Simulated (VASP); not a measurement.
OSZICAR of a VASP run on HgS (cinnabar):

OSZICAR:
```
       N       E                     dE             d eps       ncg     rms          rms(c)
DAV:   1     0.344883591983E+03    0.34488E+03   -0.22455E+04  1280   0.126E+03
DAV:   2     0.304875812136E+01   -0.34183E+03   -0.33485E+03  1424   0.334E+02
DAV:   3    -0.170443666972E+02   -0.20093E+02   -0.19998E+02  1536   0.788E+01
DAV:   4    -0.173009048064E+02   -0.25654E+00   -0.25626E+00  1424   0.933E+00
DAV:   5    -0.173049617348E+02   -0.40569E-02   -0.40563E-02  1592   0.117E+00    0.174E+01
DAV:   6    -0.157837055587E+02    0.15213E+01   -0.43755E+00  1680   0.202E+01    0.134E+01
DAV:   7    -0.157941994319E+02   -0.10494E-01   -0.14441E+00  1536   0.579E+00    0.482E+00
DAV:   8    -0.157693785904E+02    0.24821E-01   -0.18730E-01  1464   0.362E+00    0.746E-01
DAV:   9    -0.157681147953E+02    0.12638E-02   -0.19670E-02  1472   0.132E+00    0.197E-01
DAV:  10    -0.157681761321E+02   -0.61337E-04   -0.78719E-04  1520   0.165E-01    0.134E-01
DAV:  11    -0.157681972004E+02   -0.21068E-04   -0.54903E-04  1528   0.185E-01    0.414E-02
DAV:  12    -0.157681813122E+02    0.15888E-04   -0.91814E-05  1480   0.670E-02    0.252E-02
DAV:  13    -0.157681824726E+02   -0.11604E-05   -0.48811E-06  1536   0.123E-02    0.181E-02
DAV:  14    -0.157681812340E+02    0.12386E-05   -0.48597E-06  1576   0.194E-02    0.722E-03
DAV:  15    -0.157681814051E+02   -0.17112E-06   -0.76549E-07  1472   0.407E-03    0.131E-03
DAV:  16    -0.157681814012E+02    0.38408E-08   -0.11090E-08   784   0.622E-04
   1 F= -.15768181E+02 E0= -.15768181E+02  d E =0.000000E+00
```

Q: Which electronic solver shows in the log?

A: It is blocked Davidson (ALGO = Normal, or the opening steps of other solvers). The INCAR had ALGO = Normal.

Q: Can the final energy be trusted as converged?

A: The calculation finished and met its thresholds. It stopped with EDIFF = 1E-7, NELM = 100 (PBEsol GGA, plane waves, VASP's PBE PAW potentials (set 64)). Without a dispersion term in the relaxation, distances and binding between the weakly bound layers, chains or molecules are unreliable, and so is what depends on them.

The compound is HgS in the cinnabar structure. It was relaxed first.
